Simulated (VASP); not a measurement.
All values below come from MS2 meta-GGA, VASP's PBE PAW potentials (set 64) (plane waves; VASP).

VASP ran on this input.

File POSCAR:
```
NbC
1.0
  0.0000000000   2.2328684145   2.2328684145
  2.2328684145   0.0000000000   2.2328684145
  2.2328684145   2.2328684145   0.0000000000
Nb C
1 1
Direct
  0.0000000000   0.0000000000   0.0000000000
  0.5000000000   0.5000000000   0.5000000000
```

### INCAR
```
ALGO = Normal
EDIFF = 1E-7
ENCUT = 520
ISIF = 2
ISMEAR = 1
LASPH = T
LCHARG = F
LMAXMIX = 4
LMIXTAU = T
LREAL = F
LWAVE = F
METAGGA = MS2
NELM = 100
PREC = Accurate
SIGMA = 0.1
SYSTEM = NbC
```

**KPOINTS**
```
Automatic mesh
0
Gamma
14 14 14
0 0 0
```

POTCAR, in this order: Nb_sv C (PBE.64 set). Program: vasp_std.

Output of the run:

### OUTCAR
```
 ion  position               nearest neighbor table
   1  0.000  0.000  0.000-   2 2.23   2 2.23   2 2.23   2 2.23   2 2.23   2 2.23
   2  0.500  0.500  0.500-   1 2.23   1 2.23   1 2.23   1 2.23   1 2.23   1 2.23
  LATTYP: Found a face centered cubic cell.
 ALAT       =     4.4657368290
 Subroutine PRICEL returns:
 Original cell was already a primitive cell.
 Subroutine GETGRP returns: Found 48 space group operations
The static configuration has the point symmetry O_h .
The dynamic configuration has the point symmetry O_h .
 Subroutine INISYM returns: Found 48 space group operations
 Subroutine IBZKPT returns following result:
 Found    104 irreducible k-points:

 Following reciprocal coordinates:
            Coordinates               Weight
  0.000000  0.000000  0.000000      1.000000
  0.071429  0.000000  0.000000      8.000000
  0.142857  0.000000  0.000000      8.000000
  0.214286  0.000000  0.000000      8.000000
  0.285714  0.000000  0.000000      8.000000
  0.357143  0.000000  0.000000      8.000000
  0.428571  0.000000  0.000000      8.000000
  0.500000  0.000000  0.000000      4.000000
  0.071429  0.071429  0.000000      6.000000
...
```

OSZICAR:
```
       N       E                     dE             d eps       ncg     rms          rms(c)
DAV:   1     0.112885801551E+03    0.11289E+03   -0.87126E+03  2504   0.134E+03
DAV:   2    -0.441363412715E+02   -0.15702E+03   -0.14982E+03  2988   0.478E+02
DAV:   3    -0.554081212691E+02   -0.11272E+02   -0.10824E+02  4432   0.930E+01
DAV:   4    -0.560048421591E+02   -0.59672E+00   -0.56754E+00  3440   0.173E+01
DAV:   5    -0.560592238818E+02   -0.54382E-01   -0.43896E-01  3820   0.405E+00    0.292E+01
DAV:   6    -0.187689302474E+02    0.37290E+02   -0.76257E+01  3320   0.766E+01    0.676E+00
DAV:   7    -0.240020066936E+02   -0.52331E+01   -0.19883E+01  3560   0.398E+01    0.869E+00
DAV:   8    -0.230592114638E+02    0.94280E+00   -0.13895E+00  3160   0.142E+01    0.767E+00
DAV:   9    -0.278791593012E+02   -0.48199E+01   -0.12704E+01  3452   0.305E+01    0.438E+00
DAV:  10    -0.216314939337E+02    0.62477E+01   -0.91291E+00  4232   0.263E+01    0.187E+00
DAV:  11    -0.218993045882E+02   -0.26781E+00   -0.78535E-01  3832   0.124E+01    0.289E+00
DAV:  12    -0.218885837223E+02    0.10721E-01   -0.80195E-02  3632   0.215E+00    0.306E+00
DAV:  13    -0.218843827648E+02    0.42010E-02   -0.29654E-03  3876   0.444E-01    0.305E+00
DAV:  14    -0.219824673999E+02   -0.98085E-01   -0.58659E-02  2596   0.349E+00    0.396E+00
DAV:  15    -0.218975966302E+02    0.84871E-01   -0.54263E-01  3288   0.100E+01    0.347E+00
DAV:  16    -0.220168234695E+02   -0.11923E+00   -0.42465E-01  2784   0.101E+01    0.269E+00
DAV:  17    -0.220442131435E+02   -0.27390E-01   -0.58600E-02  3956   0.235E+00    0.303E+00
DAV:  18    -0.219954209301E+02    0.48792E-01   -0.52432E-02  3928   0.273E+00    0.147E+00
DAV:  19    -0.219831918624E+02    0.12229E-01   -0.23385E-02  3924   0.160E+00    0.571E-01
DAV:  20    -0.219822440669E+02    0.94780E-03   -0.16925E-02  3852   0.147E+00    0.536E-01
DAV:  21    -0.219819056524E+02    0.33841E-03   -0.11312E-03  3584   0.416E-01    0.457E-01
DAV:  22    -0.219820602730E+02   -0.15462E-03   -0.11142E-03  2584   0.468E-01    0.206E-01
DAV:  23    -0.219818079173E+02    0.25236E-03   -0.70964E-04  3808   0.273E-01    0.560E-02
DAV:  24    -0.219818348137E+02   -0.26896E-04   -0.27422E-05  2996   0.621E-02    0.520E-02
DAV:  25    -0.219818333136E+02    0.15001E-05   -0.10286E-05  3036   0.506E-02    0.299E-02
DAV:  26    -0.219818373663E+02   -0.40526E-05   -0.21850E-05  4588   0.539E-02    0.798E-03
DAV:  27    -0.219818367691E+02    0.59721E-06   -0.90816E-07  3796   0.101E-02    0.850E-03
DAV:  28    -0.219818388009E+02   -0.20318E-05   -0.12483E-06  3852   0.115E-02    0.319E-03
DAV:  29    -0.219818386273E+02    0.17357E-06   -0.73548E-07  4088   0.861E-03    0.154E-03
DAV:  30    -0.219818391912E+02   -0.56394E-06   -0.30633E-08  1436   0.262E-03    0.851E-04
DAV:  31    -0.219818391244E+02    0.66806E-07   -0.18037E-08  1396   0.174E-03
   1 F= -.21981839E+02 E0= -.21981514E+02  d E =-.975206E-03
```

File OUTCAR:
```
------------------------ aborting loop because EDIFF is reached ----------------------------------------
  FORCE on cell =-STRESS in cart. coord.  units (eV):
  Direction    XX          YY          ZZ          XY          YZ          ZX
  --------------------------------------------------------------------------------------
  Total        0.0035709      0.0035709      0.0035709      0.0000000      0.0000000      0.0000000
  in kB        0.2569647      0.2569647      0.2569647      0.0000000      0.0000000      0.0000000
  external PRESSURE =       0.2569647 kB  Pullay stress =       0.0000000 kB
  volume of cell :       22.26
      direct lattice vectors                 reciprocal lattice vectors
     0.000000000  2.232868414  2.232868414    -0.223927213  0.223927213  0.223927213
     2.232868414  0.000000000  2.232868414     0.223927213 -0.223927213  0.223927213
     2.232868414  2.232868414  0.000000000     0.223927213  0.223927213 -0.223927213
 POSITION                                       TOTAL-FORCE (eV/Angst)
 -----------------------------------------------------------------------------------
      0.00000      0.00000      0.00000        -0.000000      0.000000     -0.000000
      2.23287      2.23287      2.23287         0.000000      0.000000      0.000000
 -----------------------------------------------------------------------------------
    total drift:                                0.000000     -0.000000     -0.000000
  FREE ENERGIE OF THE ION-ELECTRON SYSTEM (eV)
  ---------------------------------------------------
  free  energy   TOTEN  =       -21.9818391244 eV

  energy  without entropy=      -21.9808639180  energy(sigma->0) =      -21.98151406
```
(Selected blocks of OUTCAR.)

The compound is NbC in the rock salt structure. It was relaxed first. The electron count is odd and the run is not spin-polarised, which forces a metal.
